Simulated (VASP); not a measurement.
Method: PBE GGA, VASP's PBE PAW potentials (set 64) (plane waves; VASP).

Input for VASP

POSCAR:
```
Al3Sc
4.1063580
  0.9999999454   0.0000000000   0.0000000000
  0.0000000000   0.9999999454   0.0000000000
  0.0000000000   0.0000000000   0.9999999454
Sc Al
1 3
Direct
  0.0000000000  -0.0182643608   0.0000000000
  0.0000000000   0.5000000000   0.5000000000
  0.5000000000   0.0000000000   0.5000000000
  0.5000000000   0.5000000000   0.0000000000
```

**KPOINTS**
```
Automatic mesh
0
gamma
 8 8 8
0 0 0
```

INCAR:
```
SYSTEM = Al3Sc
PREC = Accurate; ENCUT = 480; LREAL = .FALSE.
LASPH = .TRUE.
EDIFF = 1E-7; NELM = 100; ALGO = Normal
LMAXMIX = 4
ISMEAR = 1; SIGMA = 0.1
GGA = PE
ISIF = 2
LWAVE = .FALSE.; LCHARG = .FALSE.
```

POTCAR, in this order: Sc_sv Al (PBE.64 set). Program: vasp_std.

**Question.** Predict the energy per atom (σ→0), largest force, band gap (on the k-mesh).

**Answer.** 
The energy per atom (σ→0) comes out as -4.818 eV/atom and the band gap (on the k-mesh) comes out as none (metal, semimetal or under 0.01 eV). The largest force comes out as 0.703 eV/Å.

File OSZICAR:
```
...
DAV:   8    -0.192714523329E+02    0.24248E-01   -0.41644E-02  3242   0.181E+00    0.234E-01
DAV:   9    -0.192711627355E+02    0.28960E-03   -0.32454E-03  2694   0.590E-01    0.101E-01
DAV:  10    -0.192711066000E+02    0.56136E-04   -0.21278E-04  3264   0.156E-01    0.634E-02
DAV:  11    -0.192711056869E+02    0.91311E-06   -0.45160E-05  3114   0.693E-02    0.339E-02
DAV:  12    -0.192710991947E+02    0.64921E-05   -0.39484E-05  3426   0.786E-02    0.664E-03
DAV:  13    -0.192710989756E+02    0.21916E-06   -0.21309E-06  3318   0.153E-02    0.218E-03
DAV:  14    -0.192710990536E+02   -0.77982E-07   -0.59386E-07  2614   0.864E-03
   1 F= -.19271099E+02 E0= -.19270394E+02  d E =-.211613E-02
```

The compound is Al3Sc in the L1_2 structure. This cell was strained or had an atom moved on purpose.
